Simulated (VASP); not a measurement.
Level of theory: r2SCAN meta-GGA, VASP's PBE PAW potentials (set 64) (plane waves; VASP 6.6.1).

Gaps are without spin-orbit coupling.

```yaml
volume_per_atom: 10.66 Å³/atom
band gap (over mesh and band path): 4.00 eV
smallest direct gap (over mesh and band path): 4.01 eV
```

Question: Which relaxed crystal gives these values?
(A) PbSe, Fm-3m (225)
(B) SiS2, I-42d (122)
(C) Al3GaN4, P-43m (215)
(D) PbS, Cmcm (63)

Answer: C, Al3GaN4, P-43m (215)
